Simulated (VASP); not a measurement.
# Settings for SiH₂O: molecular dynamics at constant energy

SiH₂O, molecule in box, 4 atoms in the cell. PBE, molecular dynamics; PAW potentials O, Si, H (PBE set). VASP 6.6.1.

Wanted: spread of the conserved energy within 1 meV/atom.

Ensemble: NVE; Temperature set (K): 600; Hydrogen mass (amu): natural.

POSCAR:
```
SiH2O
1.0
   10.0000000000      0.0000000000      0.0000000000
    0.0000000000     12.0000000000      0.0000000000
    0.0000000000      0.0000000000     12.0000000000
O Si H
1 1 2
Direct
    0.4651450000      0.5538458300      0.6110750000
    0.4927950000      0.5202041700      0.4915250000
    0.5374550000      0.4072208300      0.4572666700
    0.4784650000      0.5962791700      0.3945916700
```

## Time step (fs)

| Time step (fs) | Spread of the conserved energy (meV/atom) | Time (s) |
|---|---|---|
| 3 | 27.0 | 48 |
| 2 | 7.6 | 62 |
| 1.5 | 3.9 | 67 |
| 1 | 1.6 | 82 |
| 0.75 | 0.9 | 87 |
| 0.5 | 0.4 | 135 |
| 0.25 (reference) | 0.1 | 214 |

Chosen: 0.75, the loosest value from which every tighter one stays within the tolerance.

## All choices together

| Input | Spread of the conserved energy (meV/atom) | Time (s) |
|---|---|---|
| chosen settings | 0.9 | 87 |
| reference settings throughout | 0.1 | 214 |

The tolerance is met.

## The input

INCAR:
```
GGA = PE
PREC = Normal
ENCUT = 400
EDIFF = 1E-6
NELMIN = 4
NELM = 60
ALGO = Normal
LREAL = Auto
LASPH = T
ISMEAR = 0
SIGMA = 0.05
ISYM = 0
LWAVE = F
LCHARG = F
IBRION = 0
NSW = 53
POTIM = 0.75
TEBEG = 600
MDALGO = 1
ANDERSEN_PROB = 0.0
ISIF = 0
RANDOM_SEED = 768971 0 0
NCORE = 4
```

KPOINTS:
```
k-points
0
Gamma
  1 1 1
```

Commands:
```
cat potpaw_PBE.64/O/POTCAR potpaw_PBE.64/Si/POTCAR potpaw_PBE.64/H/POTCAR > POTCAR
mpirun -np 4 vasp_gam > vasp.out
```

Limits: 40 fs of 4 atoms are too short for converged averages.

The chosen input took VASP 6.6.1 87 s on 4 cores (Intel Xeon Platinum 8559C (Emerald Rapids)), a shared host.

## An input that fails: time step far too long

It runs to its end, but gives no usable result.

Changed tags against the starting input:
```
- NSW = 80
- POTIM = 0.5
+ NSW = 20
+ POTIM = 5
```
